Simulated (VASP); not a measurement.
# CBrClF₂: screened Coulomb integrals of an active space by constrained RPA

CBrClF₂, molecule in box, 5 atoms in the cell. PBE, constrained RPA for the effective Coulomb interaction; PAW potentials F_GW, C_GW, Cl_GW, Br_GW (PBE set).

Room added around the molecule (Å): 8; Target states: HOMO-1 to LUMO+1; Empty bands asked for: 325; Cutoff of the response function (eV): 80.

## Input

INCAR.step1:
```
ENCUT = 490
PREC = Accurate
ISMEAR = -1
SIGMA = 0.02
LASPH = True
EDIFF = 1E-7
GGA = PE
ALGO = Normal
NELM = 150
LWAVE = True
LCHARG = False
```

INCAR.step2, as INCAR.step1 but for:
```
- NELM = 150
+ NELM = 40
+ NELMIN = 12
+ NBANDS = 341
+ LOPTICS = True
```

INCAR.step3:
```
ALGO     = CRPA           # electronic algorithm
ENCUT    = 490            # plane-wave cutoff, eV
ENCUTGW  = 80             # cutoff of the response function
GGA      = PE             # functional
ISMEAR   = -1             # smearing method
LASPH    = T              # aspherical terms in the spheres
LCHARG   = F              # write CHGCAR
LOCALIZED_BASIS= BLOCH        
LWAVE    = F              # write WAVECAR
NBANDS   = 344            # bands
NCRPA_BANDS= 15 16 17 18  
NTARGET_STATES= 15 16 17 18  
PREC     = Accurate       # precision mode
PRECFOCK = Fast         
SIGMA    = 0.02           # smearing width, eV
```

KPOINTS:
```
k-points
0
Gamma
  1 1 1
```

POSCAR:
```
CBrClF2
1.0
    9.9300000000      0.0000000000      0.0000000000
    0.0000000000     10.5500000000      0.0000000000
    0.0000000000      0.0000000000     10.3100000000
F C Cl Br
2 1 1 1
Direct
    0.4026636500      0.4663649300      0.6118040800
    0.5973363500      0.3789431200      0.5999030100
    0.5124018100      0.4557583000      0.5394471400
    0.4696022100      0.3909715600      0.3881959200
    0.5950000000      0.6210568800      0.5213288000
```

Commands (each step's output is kept before the next begins):
```
cat potpaw_PBE.64/F_GW/POTCAR potpaw_PBE.64/C_GW/POTCAR potpaw_PBE.64/Cl_GW/POTCAR potpaw_PBE.64/Br_GW/POTCAR > POTCAR
cp INCAR.step1 INCAR
mpirun -np 4 vasp_std > vasp.out
cp INCAR.step2 INCAR
mpirun -np 4 vasp_std > vasp.out
cp INCAR.step3 INCAR
mpirun -np 4 vasp_std > vasp.out
```

## Result

- Screened Coulomb integral, mean over all pairs of target states (eV): 6.67
- Bare Coulomb integral, mean over all pairs (eV): 8.37
- Screened exchange between different states, mean (eV): 0.31
- Bare exchange between different states, mean (eV): 0.46

Target levels:

| Band | Energy (eV) | Occupation |
|---|---|---|
| 15 | -7.11 | 1.00 |
| 16 | -6.93 | 1.00 |
| 17 | -1.91 | 0.00 |
| 18 | -0.43 | 0.00 |

Screened density-density integrals (eV):

| Band | 15 | 16 | 17 | 18 |
|---|---|---|---|---|
| 15 | 8.41 | 7.19 | 6.63 | 5.62 |
| 16 | 7.19 | 7.80 | 6.59 | 5.81 |
| 17 | 6.63 | 6.59 | 7.20 | 6.31 |
| 18 | 5.62 | 5.81 | 6.31 | 7.02 |

Screened exchange integrals (eV):

| Band | 15 | 16 | 17 | 18 |
|---|---|---|---|---|
| 15 | 8.41 | 0.41 | 0.26 | 0.09 |
| 16 | 0.41 | 7.80 | 0.29 | 0.12 |
| 17 | 0.26 | 0.29 | 7.20 | 0.69 |
| 18 | 0.09 | 0.12 | 0.69 | 7.02 |

Bare density-density integrals (eV):

| Band | 15 | 16 | 17 | 18 |
|---|---|---|---|---|
| 15 | 11.33 | 9.53 | 8.25 | 6.24 |
| 16 | 9.53 | 10.17 | 8.15 | 6.64 |
| 17 | 8.25 | 8.15 | 9.32 | 8.07 |
| 18 | 6.24 | 6.64 | 8.07 | 9.28 |

VASP 6.6.1 took 161 s on 4 cores (Intel Xeon Platinum 8488C (Sapphire Rapids)), a shared host.
